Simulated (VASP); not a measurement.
# InHgH3 (Pm-3m) in VASP: a series of runs

InHgH3 is run at these levels: PBE; tasks: single point, relaxation of cell and atoms.

Program: VASP 6.6.1. These are calculated values, not measurements. Logs are shortened: lines on timing, memory, paths and dates and some standing lists are left out, and cuts for length are marked.

## Step 1: The cell of the first run

It takes space group Pm-3m (No. 221, cubic). Conventional cell: a = 4.116 Å, b = 4.116 Å, c = 4.116 Å, α = 90.00°, β = 90.00°, γ = 90.00°. Within 3.8 Å of In (site symmetry m-3m) lie 12 H at 2.91 Å and 8 Hg at 3.56 Å. Within 2.7 Å of Hg (site symmetry m-3m) lie 6 H at 2.06 Å. Within 2.7 Å of H (site symmetry 4/mmm) lie 2 Hg at 2.06 Å.

## Step 2: Single point, PBE

INCAR reads:

```
  PREC = Accurate
  ENCUT = 520
  EDIFF = 1E-6
  ISMEAR = 1
  SIGMA = 0.2
  LREAL = F
  LASPH = T
  NELM = 60
  ALGO = Normal
  ISIF = 2
  LWAVE = F
  LCHARG = T
  GGA = PE
  LELF = T
  LVHAR = T
  NBANDS = 22
```

KPOINTS reads:

```
Automatic mesh
0
Gamma
  12 12 12
```

POSCAR reads:

```
InHgH3
1.0
    4.1155676698      0.0000000000      0.0000000000
    0.0000000000      4.1155676698      0.0000000000
    0.0000000000      0.0000000000      4.1155676698
In Hg H
1 1 3
Direct
    0.0000000000      0.0000000000      0.0000000000
    0.5000000000      0.5000000000      0.5000000000
    0.5000000000      0.5000000000      0.0000000000
    0.5000000000      0.0000000000      0.5000000000
    0.0000000000      0.5000000000      0.5000000000
```

Potentials or basis: VASP PAW PBE potentials, release 64 (In_d, Hg, H).

On the command line:

```bash
$ cat potpaw_PBE.64/In_d/POTCAR potpaw_PBE.64/Hg/POTCAR potpaw_PBE.64/H/POTCAR > POTCAR
$ mpirun -np 1 vasp_std > vasp.out
```

OUTCAR:

```text
PREC = Accurate
   ENCUT = 520
   EDIFF = 1E-6
   ISMEAR = 1
   LREAL = F
   LASPH = T
   NELM = 60
   ISIF = 2
   GGA = PE

 ion  position               nearest neighbor table
   1  0.000  0.000  0.000-   2 3.56   2 3.56   2 3.56   2 3.56   2 3.56   2 3.56   2 3.56   2 3.56

   2  0.500  0.500  0.500-   3 2.06   4 2.06   5 2.06   3 2.06   4 2.06   5 2.06   1 3.56   1 3.56
                             1 3.56   1 3.56   1 3.56   1 3.56   1 3.56   1 3.56
   3  0.500  0.500  0.000-   2 2.06   2 2.06
   4  0.500  0.000  0.500-   2 2.06   2 2.06
   5  0.000  0.500  0.500-   2 2.06   2 2.06

  LATTYP: Found a simple cubic cell.
 ALAT       =     4.1155676698

  Lattice vectors:

 A1 = (   4.1155676698,   0.0000000000,   0.0000000000)
 A2 = (   0.0000000000,   4.1155676698,   0.0000000000)
 A3 = (   0.0000000000,   0.0000000000,   4.1155676698)

Analysis of symmetry for initial positions (statically):
=====================================================================
 Subroutine PRICEL returns:
 Original cell was already a primitive cell.

 Routine SETGRP: Setting up the symmetry group for a
 simple cubic supercell.

 Subroutine GETGRP returns: Found 48 space group operations
 (whereof 48 operations were pure point group operations)
 out of a pool of 48 trial point group operations.

The static configuration has the point symmetry O_h .

Analysis of symmetry for dynamics (positions and initial velocities):
=====================================================================
 Subroutine PRICEL returns:
 Original cell was already a primitive cell.

 Routine SETGRP: Setting up the symmetry group for a
 simple cubic supercell.

 Subroutine GETGRP returns: Found 48 space group operations
 (whereof 48 operations were pure point group operations)
 out of a pool of 48 trial point group operations.

The dynamic configuration has the point symmetry O_h .

 Subroutine INISYM returns: Found 48 space group operations
 (whereof 48 operations are pure point group operations),
 and found     1 'primitive' translations

----------------------------------------------------------------------------------------

                                     Primitive cell

  volume of cell :      69.7091

  direct lattice vectors                    reciprocal lattice vectors
     4.115567670  0.000000000  0.000000000     0.242979846  0.000000000  0.000000000
     0.000000000  4.115567670  0.000000000     0.000000000  0.242979846  0.000000000
     0.000000000  0.000000000  4.115567670     0.000000000  0.000000000  0.242979846

  length of vectors
     4.115567670  4.115567670  4.115567670     0.242979846  0.242979846  0.242979846

  position of ions in fractional coordinates (direct lattice)
     0.000000000  0.000000000  0.000000000
     0.500000000  0.500000000  0.500000000
     0.500000000  0.500000000  0.000000000
     0.500000000  0.000000000  0.500000000
     0.000000000  0.500000000  0.500000000

  ion indices of the primitive-cell ions
   primitive index   ion index
                 1           1
                 2           2
                 3           3
                 4           4
                 5           5

----------------------------------------------------------------------------------------

 KPOINTS: Automatic mesh

Automatic generation of k-mesh.
 Grid dimensions read from file:
 generate k-points for:   12   12   12

 Generating k-lattice:

  Cartesian coordinates                     Fractional coordinates (reciprocal lattice)
     0.020248321  0.000000000  0.000000000     0.083333333  0.000000000  0.000000000
     0.000000000  0.020248321  0.000000000     0.000000000  0.083333333  0.000000000
     0.000000000  0.000000000  0.020248321     0.000000000  0.000000000  0.083333333

  Length of vectors
     0.020248321  0.020248321  0.020248321

  Shift w.r.t. Gamma in fractional coordinates (k-lattice)
     0.000000000  0.000000000  0.000000000

 Subroutine IBZKPT returns following result:
 ===========================================

 Found     84 irreducible k-points:

 Following reciprocal coordinates:
            Coordinates               Weight
  0.000000  0.000000  0.000000      1.000000
  0.083333  0.000000  0.000000      6.000000
  0.166667  0.000000  0.000000      6.000000
  0.250000  0.000000  0.000000      6.000000
  0.333333  0.000000  0.000000      6.000000
  0.416667  0.000000  0.000000      6.000000
[... 16 lines left out ...]
  0.333333  0.333333  0.000000     12.000000
  0.416667  0.333333  0.000000     24.000000
 [... further k-points ...]
   k-points           NKPTS =     84   k-points in BZ     NKDIM =     84   number of bands    NBANDS=     22
   number of dos      NEDOS =    301   number of ions     NIONS =      5
   total plane-waves  NPLWV =  32768
   dimension x,y,z NGX =    32 NGY =   32 NGZ =   32
   dimension x,y,z NGXF=    64 NGYF=   64 NGZF=   64
   ions per type =               1   1   3
   NGX,Y,Z   is equivalent  to a cutoff of  12.93, 12.93, 12.93 a.u.
   NGXF,Y,Z  is equivalent  to a cutoff of  25.85, 25.85, 25.85 a.u.
 SYSTEM =  unknown system
   PREC   = accura    normal or accurate (medium, high low for compatibility)
   ISTART =      0    job   : 0-new  1-cont  2-samecut
   ICHARG =      2    charge: 1-file 2-atom 10-const
   ISPIN  =      1    spin polarized calculation?
   LNONCOLLINEAR =      F non collinear calculations
   LSORBIT =      F    spin-orbit coupling
   LASPH  =      T    aspherical Exc in radial PAW
   ENCUT  =  520.0 eV  38.22 Ry    6.18 a.u.   7.65  7.65  7.65*2*pi/ulx,y,z
   NELM   =     60;   NELMIN=  2; NELMDL= -5     # of ELM steps
   EDIFF  = 0.1E-05   stopping-criterion for ELM
   LREAL  =      F    real-space projection
   EDIFFG = 0.1E-04   stopping-criterion for IOM
   NSW    =      0    number of steps for IOM
   IBRION =     -1    ionic relax: 0-MD 1-quasi-New 2-CG
   NFREE  =      0    steps in history (QN), initial steepest desc. (CG)
   ISIF   =      2    stress and relaxation
   ISYM   =      2    0-nonsym 1-usesym 2-fastsym
   POTIM  = 0.5000    time-step for ionic-motion
   TEBEG  =    0.0;   TEEND  =   0.0 temperature during run
   PSTRESS=    0.0 pullay stress
   NELECT =      28.0000    total number of electrons
   NUPDOWN=      -1.0000    fix difference up-down
   EMIN   =  10.00;   EMAX   =-10.00  energy-range for DOS
   EFERMI =   0.00;   METHOD = LEGACY
   ISMEAR =     1;   SIGMA  =   0.20  broadening in eV -4-tet -1-fermi 0-gaus
   EFERMI_NEDOS =   21; number of points for ismear=-14 and -15
   IALGO  =     38    algorithm
   IMIX   =      4    mixing-type and parameters
     AMIX     =   0.40;   BMIX     =  1.00
     AMIX_MAG =   1.60;   BMIX_MAG =  1.00
  volume/ion in A,a.u.               =      13.94        94.08
  Fermi-wavevector in a.u.,A,eV,Ry     =   1.207900  2.282601 19.851215  1.459023
  Thomas-Fermi vector in A             =   2.343524
   LORBIT       =      0    0 simple, 1 ext, 2 COOP (PROOUT), +10 PAW based schemes
   GGA     = PE    functional components
   LHFCALC =     F    Hartree Fock is set to
   AEXX    =    0.0000 exact exchange contribution
   IVDW    =     0    specifies the selected vdW correction
   LEPSILON=     F    determine dielectric tensor
   LRPA    =     F    only Hartree local field effects (RPA)
 non-spin polarized calculation
 Methfessel and Paxton  Order N= 1 SIGMA  =   0.20
  energy-cutoff  :      520.00
  volume of cell :       69.71
 maximum number of plane-waves:      1924
 NGX is ok and might be reduce to    32
   NGX = 15   NGY = 15   NGZ = 15

 number of electron      27.9999983 magnetization

 Free energy of the ion-electron system (eV)
  ---------------------------------------------------
  ext. energy  EPLUGINS =         0.00000000
  ---------------------------------------------------
  free energy    TOTEN  =       -10.40817449 eV

  energy without entropy =      -10.40969572  energy(sigma->0) =      -10.40868157

 E-fermi :   3.4235     XC(G=0):  -9.7059

 val. band max:        3.4040966173   @ k =   0.2500   0.0833   0.0833
 cond. band min:       3.4428495375   @ k =   0.0833   0.0000   0.0000
 fundamental gap:      0.0387529202
 Fermi energy:         3.4235023858

 k-point     1 :       0.0000    0.0000    0.0000
  band No.  band energies     occupation
      1     -11.0361      2.00000
      2     -11.0361      2.00000
      3     -10.9775      2.00000
      4     -10.9775      2.00000
      5     -10.9775      2.00000
      6      -6.0908      2.00000
[... 14 lines left out ...]
     21      12.3558      0.00000
     22      13.0553      0.00000

 k-point     2 :       0.0833    0.0000    0.0000
  band No.  band energies     occupation
      1     -11.0355      2.00000
      2     -11.0327      2.00000
      3     -10.9786      2.00000
      4     -10.9786      2.00000
      5     -10.9773      2.00000
      6      -6.0283      2.00000
[... 14 lines left out ...]
     21      12.4671      0.00000
     22      12.7641      0.00000

 k-point     3 :       0.1667    0.0000    0.0000
  band No.  band energies     occupation
      1     -11.0340      2.00000
      2     -11.0234      2.00000
      3     -10.9815      2.00000
      4     -10.9815      2.00000
      5     -10.9768      2.00000
      6      -5.8485      2.00000
[... 14 lines left out ...]
     21      11.6162      0.00000
     22      13.0309      0.00000

 k-point     4 :       0.2500    0.0000    0.0000
  band No.  band energies     occupation
      1     -11.0319      2.00000
      2     -11.0107      2.00000
      3     -10.9853      2.00000
      4     -10.9853      2.00000
      5     -10.9760      2.00000
      6      -5.5818      2.00000
[... 14 lines left out ...]
     21      10.8818      0.00000
     22      13.4679      0.00000

 k-point     5 :       0.3333    0.0000    0.0000
  band No.  band energies     occupation
      1     -11.0298      2.00000
      2     -10.9980      2.00000
      3     -10.9892      2.00000
      4     -10.9892      2.00000
      5     -10.9752      2.00000
      6      -5.2982      2.00000
[... 417 lines left out ...]
 k-point    22 :       0.5000    0.2500    0.0000
  band No.  band energies     occupation
      1     -11.0131      2.00000
      2     -11.0124      2.00000
      3     -10.9935      2.00000
      4     -10.9842      2.00000
      5     -10.9727      2.00000
      6      -4.7932      2.00000
[... 14 lines left out ...]
     21      12.3852      0.00000
     22      13.9744      0.00000

 k-point    23 :       0.3333    0.3333    0.0000
  band No.  band energies     occupation
      1     -11.0145      2.00000
      2     -11.0107      2.00000
      3     -10.9898      2.00000
      4     -10.9884      2.00000
      5     -10.9748      2.00000
      6      -4.8120      2.00000
[... 14 lines left out ...]
     21      12.8761      0.00000
     22      13.4405      0.00000

 k-point    24 :       0.4167    0.3333    0.0000
  band No.  band energies     occupation
      1     -11.0198      2.00000
      2     -11.0090      2.00000
      3     -10.9926      2.00000
      4     -10.9891      2.00000
      5     -10.9669      2.00000
      6      -4.7623      2.00000
[... 14 lines left out ...]
     21      12.9370      0.00000
     22      13.9177      0.00000

 [... further k-points ...]
[... 5 lines left out ...]
  --------------------------------------------------------------------------------------
  -------------------------------------------------------------------------------------
  Total        0.0407568      0.0407568      0.0407568     -0.0000000      0.0000000     -0.0000000
  in kB        0.9367457      0.9367457      0.9367457     -0.0000000      0.0000000     -0.0000000
  external PRESSURE =       0.9367457 kB  Pullay stress =       0.0000000 kB

 VOLUME and BASIS-vectors are now :
 -----------------------------------------------------------------------------
  energy-cutoff  :      520.00
  volume of cell :       69.71
      direct lattice vectors                 reciprocal lattice vectors
     4.115567670  0.000000000  0.000000000     0.242979846  0.000000000  0.000000000
     0.000000000  4.115567670  0.000000000     0.000000000  0.242979846  0.000000000
     0.000000000  0.000000000  4.115567670     0.000000000  0.000000000  0.242979846

 POSITION                                       TOTAL-FORCE (eV/Angst)
 -----------------------------------------------------------------------------------
      0.00000      0.00000      0.00000         0.000000      0.000000      0.000000
      2.05778      2.05778      2.05778         0.000000      0.000000      0.000000
      2.05778      2.05778      0.00000         0.000000      0.000000      0.000000
      2.05778      0.00000      2.05778         0.000000      0.000000      0.000000
      0.00000      2.05778      2.05778         0.000000      0.000000      0.000000
 -----------------------------------------------------------------------------------
    total drift:                                0.000000      0.000000     -0.000000

  FREE ENERGIE OF THE ION-ELECTRON SYSTEM (eV)
  ---------------------------------------------------
  free  energy   TOTEN  =       -10.4081744912 eV

  energy  without entropy=      -10.4096957189  energy(sigma->0) =      -10.40868157
```

Run time: 1.7 min. Hardware: 1 thread of AMD EPYC 7R43 (Zen 3), shared host; peak memory 0.24 GiB.

Results:

```
Free energy            : -10.4082 eV
Pressure               : 0.1 GPa
Band gap on the k mesh : zero (bands 14 and 15 overlap by 3.84 eV)
```

Caveat: spin-orbit coupling is left out, which moves the levels of the heavy elements.

## Step 3: Relaxation of cell and atoms, PBE

This run uses another cell than the first one, of 13.98 Å³/atom.

INCAR reads:

```
SYSTEM = InHgH3
PREC = Accurate
ENCUT = 600
EDIFF = 1E-6
ISMEAR = 1
SIGMA = 0.2
LREAL = .FALSE.
LASPH = .TRUE.
NELM = 100
ALGO = Normal
ISIF = 3
LWAVE = .FALSE.
LCHARG = .FALSE.
GGA = PE
IBRION = 2
NSW = 80
EDIFFG = -0.001
```

KPOINTS reads:

```
regular mesh
0
G
  12 12 12
  0 0 0
```

POSCAR: that of step 2 with these lines changed.

```diff
@@ -2,5 +2,5 @@
 1.0
-    4.1155676698      0.0000000000      0.0000000000
-    0.0000000000      4.1155676698      0.0000000000
-    0.0000000000      0.0000000000      4.1155676698
+    4.1197990213      0.0000000000      0.0000000000
+    0.0000000000      4.1197990213      0.0000000000
+    0.0000000000      0.0000000000      4.1197990213
 In Hg H
```

Potentials or basis: VASP PAW PBE potentials, release 64 (In_d, Hg, H).

On the command line:

```bash
$ cat potpaw_PBE.64/In_d/POTCAR potpaw_PBE.64/Hg/POTCAR potpaw_PBE.64/H/POTCAR > POTCAR
$ mpirun -np 1 vasp_std > vasp.out
```

Run time: 4.7 min. Hardware: 1 thread of AMD EPYC 7R43 (Zen 3), shared host; peak memory 0.28 GiB.

It converged, with:

```yaml
Free_energy: -10.4095 eV
Relaxed_volume: 14.00 Å³/atom
Relaxed_cell: a = 4.121 Å, b = 4.121 Å, c = 4.121 Å, α = 90.00°, β = 90.00°, γ = 90.00°
Space_group_after_relaxing_to_0.1_Å: Pm-3m (No. 221)
Energy_gained_by_relaxing: 0.0 meV/atom
Ionic_steps: 3
Pressure_after_relaxing: 0.0 GPa
Band_gap_on_the_k_mesh: zero (bands 14 and 15 overlap by 3.84 eV)
```

Final structure:
```
In Hg H
1.0
     4.12100    0.00000    0.00000
     0.00000    4.12100    0.00000
     0.00000    0.00000    4.12100
In Hg H
1 1 3
Cartesian
  0.0000 0.0000 0.0000
  2.0605 2.0605 2.0605
  2.0605 2.0605 0.0000
  2.0605 0.0000 2.0605
  0.0000 2.0605 2.0605
```

Levels at points of the mesh, in eV from the Fermi level:
```tsv
k point	band 12	band 13	band 14	band 15	band 16	band 17
(0.00, 0.00, 0.00)	-1.63	0.71	0.71	1.39	1.39	1.39
(0.50, 0.00, 0.00)	-6.29	-0.86	0.92	3.47	4.03	4.03
(0.50, 0.50, 0.00)	-4.77	-4.77	-3.45	3.05	3.05	3.84
(0.50, 0.50, 0.50)	-3.84	-3.84	-2.95	-2.92	0.83	0.83
```

Caveat: spin-orbit coupling is left out, which moves the levels of the heavy elements.

The gap in the log of VASP goes by the Fermi energy; the results here count the filled bands.